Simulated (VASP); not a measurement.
# SrCa3 (Fm-3m) in VASP: notebook, part 2 of 2

VASP 6.6.1. The steps go on from the part before.

### Step 3. Single point, PBEsol

This run uses another cell than the first one, of 42.18 Å³/atom.

Input file INCAR:

```
SYSTEM = SrCa3
PREC     = Accurate       ! precision mode
ENCUT    = 500            ! plane-wave cutoff, eV
EDIFF    = 1E-6           ! SCF threshold, eV
ISMEAR   = 0              ! smearing method
SIGMA    = 0.1            ! smearing width, eV
LREAL    = .False.        ! projectors in reciprocal space
LASPH    = .True.         ! aspherical terms in the spheres
NELM     = 120            ! most SCF steps
ALGO     = Normal         ! electronic algorithm
ISIF     = 2              ! what is computed and relaxed
LWAVE    = .False.        ! write WAVECAR
LCHARG   = .False.        ! write CHGCAR
GGA      = PS             ! functional
NBANDS   = 28             ! bands
GGA_COMPAT= .False.
```

Input file KPOINTS:

```
regular mesh
0
Gamma
  4 4 4
  0 0 0
```

Input file POSCAR:

```
SrCa3
1.0
    0.0000000000      4.3859091012      4.3859091012
    4.3859091012      0.0000000000      4.3859091012
    4.3859091012      4.3859091012      0.0000000000
Sr Ca
1 3
Direct
    0.0000000000      0.0000000000      0.0000000000
    0.5000000000      0.5000000000      0.5000000000
    0.2500000000      0.2500000000      0.2500000000
    0.7500000000      0.7500000000      0.7500000000
```

Potentials or basis: VASP PAW PBE potentials, release 64 (Sr_sv, Ca_sv).

Run with:

```console
$ cat potpaw_PBE.64/Sr_sv/POTCAR potpaw_PBE.64/Ca_sv/POTCAR > POTCAR
$ mpirun -np 1 vasp_std > vasp.out
```

OUTCAR:

```text
SYSTEM = SrCa3
   PREC = Accurate
   ENCUT = 500
   EDIFF = 1E-6
   ISMEAR = 0
   LREAL = .False.
   LASPH = .True.
   NELM = 120
   ISIF = 2
   GGA = PS

 ion  position               nearest neighbor table
   1  0.000  0.000  0.000-   3 3.80   4 3.80   4 3.80   4 3.80   4 3.80   3 3.80   3 3.80   3 3.80

   2  0.500  0.500  0.500-
   3  0.250  0.250  0.250-   1 3.80   1 3.80   1 3.80   1 3.80
   4  0.750  0.750  0.750-   1 3.80   1 3.80   1 3.80   1 3.80

  LATTYP: Found a face centered cubic cell.
 ALAT       =     8.7718182024

  Lattice vectors:

 A1 = (   0.0000000000,   4.3859091012,   4.3859091012)
 A2 = (   4.3859091012,   0.0000000000,   4.3859091012)
 A3 = (   4.3859091012,   4.3859091012,   0.0000000000)

Analysis of symmetry for initial positions (statically):
=====================================================================
 Subroutine PRICEL returns:
 Original cell was already a primitive cell.

 Routine SETGRP: Setting up the symmetry group for a
 face centered cubic supercell.

 Subroutine GETGRP returns: Found 48 space group operations
 (whereof 48 operations were pure point group operations)
 out of a pool of 48 trial point group operations.

The static configuration has the point symmetry O_h .

Analysis of symmetry for dynamics (positions and initial velocities):
=====================================================================
 Subroutine PRICEL returns:
 Original cell was already a primitive cell.

 Routine SETGRP: Setting up the symmetry group for a
 face centered cubic supercell.

 Subroutine GETGRP returns: Found 48 space group operations
 (whereof 48 operations were pure point group operations)
 out of a pool of 48 trial point group operations.

The dynamic configuration has the point symmetry O_h .

 Subroutine INISYM returns: Found 48 space group operations
 (whereof 48 operations are pure point group operations),
 and found     1 'primitive' translations

----------------------------------------------------------------------------------------

                                     Primitive cell

  volume of cell :     168.7364

  direct lattice vectors                    reciprocal lattice vectors
     0.000000000  4.385909101  4.385909101    -0.114001451  0.114001451  0.114001451
     4.385909101  0.000000000  4.385909101     0.114001451 -0.114001451  0.114001451
     4.385909101  4.385909101  0.000000000     0.114001451  0.114001451 -0.114001451

  length of vectors
     6.202612134  6.202612134  6.202612134     0.197456305  0.197456305  0.197456305

  position of ions in fractional coordinates (direct lattice)
     0.000000000  0.000000000  0.000000000
     0.500000000  0.500000000  0.500000000
     0.250000000  0.250000000  0.250000000
     0.750000000  0.750000000  0.750000000

  ion indices of the primitive-cell ions
   primitive index   ion index
                 1           1
                 2           2
                 3           3
                 4           4

----------------------------------------------------------------------------------------

 KPOINTS: regular mesh

Automatic generation of k-mesh.
 Grid dimensions read from file:
 generate k-points for:    4    4    4

 Generating k-lattice:

  Cartesian coordinates                     Fractional coordinates (reciprocal lattice)
    -0.028500363  0.028500363  0.028500363     0.250000000  0.000000000  0.000000000
     0.028500363 -0.028500363  0.028500363     0.000000000  0.250000000  0.000000000
     0.028500363  0.028500363 -0.028500363     0.000000000  0.000000000  0.250000000

  Length of vectors
     0.049364076  0.049364076  0.049364076

  Shift w.r.t. Gamma in fractional coordinates (k-lattice)
     0.000000000  0.000000000  0.000000000

 Subroutine IBZKPT returns following result:
 ===========================================

 Found      8 irreducible k-points:

 Following reciprocal coordinates:
            Coordinates               Weight
  0.000000  0.000000  0.000000      1.000000
  0.250000  0.000000  0.000000      8.000000
  0.500000  0.000000  0.000000      4.000000
  0.250000  0.250000  0.000000      6.000000
  0.500000  0.250000  0.000000     24.000000
 -0.250000  0.250000  0.000000     12.000000
  0.500000  0.500000  0.000000      3.000000
 -0.250000  0.500000  0.250000      6.000000
   k-points           NKPTS =      8   k-points in BZ     NKDIM =      8   number of bands    NBANDS=     28
   number of dos      NEDOS =    301   number of ions     NIONS =      4
   total plane-waves  NPLWV = 110592
   dimension x,y,z NGX =    48 NGY =   48 NGZ =   48
   dimension x,y,z NGXF=    96 NGYF=   96 NGZF=   96
   ions per type =               1   3
   NGX,Y,Z   is equivalent  to a cutoff of  12.87, 12.87, 12.87 a.u.
   NGXF,Y,Z  is equivalent  to a cutoff of  25.73, 25.73, 25.73 a.u.
 SYSTEM =  SrCa3
   PREC   = accura    normal or accurate (medium, high low for compatibility)
   ISTART =      0    job   : 0-new  1-cont  2-samecut
   ICHARG =      2    charge: 1-file 2-atom 10-const
   ISPIN  =      1    spin polarized calculation?
   LNONCOLLINEAR =      F non collinear calculations
   LSORBIT =      F    spin-orbit coupling
   LASPH  =      T    aspherical Exc in radial PAW
   ENCUT  =  500.0 eV  36.75 Ry    6.06 a.u.  11.31 11.31 11.31*2*pi/ulx,y,z
   NELM   =    120;   NELMIN=  2; NELMDL= -5     # of ELM steps
   EDIFF  = 0.1E-05   stopping-criterion for ELM
   LREAL  =      F    real-space projection
   EDIFFG = 0.1E-04   stopping-criterion for IOM
   NSW    =      0    number of steps for IOM
   IBRION =     -1    ionic relax: 0-MD 1-quasi-New 2-CG
   NFREE  =      0    steps in history (QN), initial steepest desc. (CG)
   ISIF   =      2    stress and relaxation
   ISYM   =      2    0-nonsym 1-usesym 2-fastsym
   POTIM  = 0.5000    time-step for ionic-motion
   TEBEG  =    0.0;   TEEND  =   0.0 temperature during run
   PSTRESS=    0.0 pullay stress
   NELECT =      40.0000    total number of electrons
   NUPDOWN=      -1.0000    fix difference up-down
   EMIN   =  10.00;   EMAX   =-10.00  energy-range for DOS
   EFERMI =   0.00;   METHOD = LEGACY
   ISMEAR =     0;   SIGMA  =   0.10  broadening in eV -4-tet -1-fermi 0-gaus
   EFERMI_NEDOS =   21; number of points for ismear=-14 and -15
   IALGO  =     38    algorithm
   IMIX   =      4    mixing-type and parameters
     AMIX     =   0.40;   BMIX     =  1.00
     AMIX_MAG =   1.60;   BMIX_MAG =  1.00
  volume/ion in A,a.u.               =      42.18       284.67
  Fermi-wavevector in a.u.,A,eV,Ry     =   1.013192  1.914656 13.967177  1.026559
  Thomas-Fermi vector in A             =   2.146346
   LORBIT       =      0    0 simple, 1 ext, 2 COOP (PROOUT), +10 PAW based schemes
   GGA     = PS    functional components
   LHFCALC =     F    Hartree Fock is set to
   AEXX    =    0.0000 exact exchange contribution
   IVDW    =     0    specifies the selected vdW correction
   LEPSILON=     F    determine dielectric tensor
   LRPA    =     F    only Hartree local field effects (RPA)
 non-spin polarized calculation
 Gauss-broadening in eV      SIGMA  =   0.10
  energy-cutoff  :      500.00
  volume of cell :      168.74
 maximum number of plane-waves:      4314
 NGX is ok and might be reduce to    48
   NGX = 23   NGY = 23   NGZ = 23

 number of electron      40.0000006 magnetization

 Free energy of the ion-electron system (eV)
  ---------------------------------------------------
  ext. energy  EPLUGINS =         0.00000000
  ---------------------------------------------------
  free energy    TOTEN  =        -8.11484780 eV

  energy without entropy =       -8.06506714  energy(sigma->0) =       -8.08995747

 E-fermi :   2.0812     XC(G=0):  -7.9293

 val. band max:        2.0577156107   @ k =   0.2500   0.0000   0.0000
 cond. band min:       2.0927635096   @ k =   0.5000   0.0000   0.0000
 fundamental gap:      0.0350478989
 Fermi energy:         2.0811598984

 k-point     1 :       0.0000    0.0000    0.0000
  band No.  band energies     occupation
      1     -39.7166      2.00000
      2     -39.7064      2.00000
      3     -39.6968      2.00000
      4     -33.9611      2.00000
      5     -20.8126      2.00000
      6     -20.8126      2.00000
[... 20 lines left out ...]
     27       4.4562      0.00000
[... 195 lines left out ...]
      6     -20.8177      2.00000
[... 20 lines left out ...]
     27       3.7411      0.00000
     28       3.7496      0.00000

------------------------ aborting loop because EDIFF is reached ----------------------------------------

  FORCE on cell =-STRESS in cart. coord.  units (eV):
  Direction    XX          YY          ZZ          XY          YZ          ZX
  --------------------------------------------------------------------------------------
  -------------------------------------------------------------------------------------
  Total       -0.0180912     -0.0180912     -0.0180912     -0.0000000     -0.0000000      0.0000000
  in kB       -0.1717787     -0.1717787     -0.1717787     -0.0000000     -0.0000000      0.0000000
  external PRESSURE =      -0.1717787 kB  Pullay stress =       0.0000000 kB

 VOLUME and BASIS-vectors are now :
 -----------------------------------------------------------------------------
  energy-cutoff  :      500.00
  volume of cell :      168.74
      direct lattice vectors                 reciprocal lattice vectors
     0.000000000  4.385909101  4.385909101    -0.114001451  0.114001451  0.114001451
     4.385909101  0.000000000  4.385909101     0.114001451 -0.114001451  0.114001451
     4.385909101  4.385909101  0.000000000     0.114001451  0.114001451 -0.114001451

 POSITION                                       TOTAL-FORCE (eV/Angst)
 -----------------------------------------------------------------------------------
      0.00000      0.00000      0.00000         0.000000     -0.000000     -0.000000
      4.38591      4.38591      4.38591         0.000000     -0.000000     -0.000000
      2.19295      2.19295      2.19295        -0.000000     -0.000000     -0.000000
      6.57886      6.57886      6.57886         0.000000      0.000000      0.000000
 -----------------------------------------------------------------------------------
    total drift:                               -0.000000     -0.000000     -0.000000

  FREE ENERGIE OF THE ION-ELECTRON SYSTEM (eV)
  ---------------------------------------------------
  free  energy   TOTEN  =        -8.1148478044 eV

  energy  without entropy=       -8.0650671389  energy(sigma->0) =       -8.08995747
```

It used 47 s of CPU time on 1 thread of Intel(R) Xeon(R) Processor (Emerald Rapids), on a shared host.

Results:

```yaml
Free_energy: -8.1148 eV
Pressure: 0.0 GPa
Band_gap_on_the_k_mesh: zero (bands 20 and 21 overlap by 0.25 eV)
```

Caveat: the PAW data sets were made with another functional, which shifts forces and pressure a little.

The gap in the log of VASP goes by the Fermi energy; the results here count the filled bands.